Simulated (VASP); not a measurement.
Here is the system:

```
CELL_PARAMETERS angstrom
      0.00000     2.71031     2.71031
      2.71031     0.00000     2.71031
      2.71031     2.71031     0.00000
ATOMIC_POSITIONS crystal
  K  0.00000 0.00000 0.00000
  F  0.50000 0.50000 0.50000
```

All values below come from PBE GGA, VASP's PBE PAW potentials (set 64) (plane waves; VASP). Settings: 600 eV cut-off, 8×8×8 Γ-centred mesh, Gaussian smearing of 0.050 eV, potentials K_sv F.

Each row applies one change to this cell, which was relaxed at other settings and keeps the small stress of the first row; at a fixed cut-off the stress holds a Pulay part, so it need not integrate to ΔE exactly. Stress is in GPa, positive when the cell is compressed; gaps are those on the k-mesh, and 0.00 means metallic.

```csv
change,ΔE (meV/atom),σxx,σyy,σzz,"largest shear component, with its sign (GPa)",gap (eV)
none,0.0,-0.02,-0.02,-0.02,0.00,5.95
biaxial strain of +1.0 % in the xy plane,0.4,-0.72,-0.72,-0.30,0.00,5.84
isotropic strain of +0.5 %,0.0,-0.45,-0.45,-0.45,0.00,5.87
isotropic strain of -0.5 %,0.8,0.44,0.44,0.44,0.00,6.02
biaxial strain of -0.5 % in the xy plane,0.5,0.37,0.37,0.12,0.00,6.00
isotropic strain of +1.5 %,…,…,…,…,…,…
```

Question: Some entries are withheld; supply them.

Answer: 
- isotropic strain of +1.5 %, ΔE (meV/atom): 2.4
- isotropic strain of +1.5 %, σxx: -1.21
- isotropic strain of +1.5 %, σyy: -1.21
- isotropic strain of +1.5 %, σzz: -1.21
- isotropic strain of +1.5 %, largest shear component, with its sign (GPa): 0.00
- isotropic strain of +1.5 %, gap (eV): 5.73

Failed runs are left out, and for metals the shear rows, which the mesh's noise covers.

The compound is KF in the rock salt structure.
